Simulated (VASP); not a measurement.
Here is the system:

```
Zr
1.0
    3.22982     0.00000     0.00000
   -1.61491     2.79711     0.00000
    0.00000     0.00000    30.63754
Zr
6
Direct
  0.66667   0.33333   0.37315
  0.33333   0.66667   0.28859
  0.66667   0.33333   0.54228
  0.33333   0.66667   0.45772
  0.66667   0.33333   0.71141
  0.33333   0.66667   0.62685
```

Level of theory: PBE GGA, VASP's PBE PAW potentials (set 64) (plane waves; VASP). Run with PREC = Normal, EDIFF = 1E-5, 400 eV cut-off, 10×10×1 Γ-centred mesh, first-order Methfessel-Paxton smearing of 0.10 eV, potentials Zr_sv.

Problem. The ions are relaxed. Give the cell that the relaxation ends in.

Solution. 
```
Zr
1.0
    3.22982     0.00000     0.00000
   -1.61491     2.79711     0.00000
    0.00000     0.00000    30.63754
Zr
6
Direct
  0.66667   0.33333   0.37198
  0.33333   0.66667   0.29270
  0.66667   0.33333   0.54214
  0.33333   0.66667   0.45786
  0.66667   0.33333   0.70730
  0.33333   0.66667   0.62802
```

Problem. How much energy does the relaxation gain?

Solution. The energy (σ→0) changes by -17.1 meV/atom, in 10 ionic steps.

The cell is a thin slab with vacuum, built from Zr (hcp): (001) face.
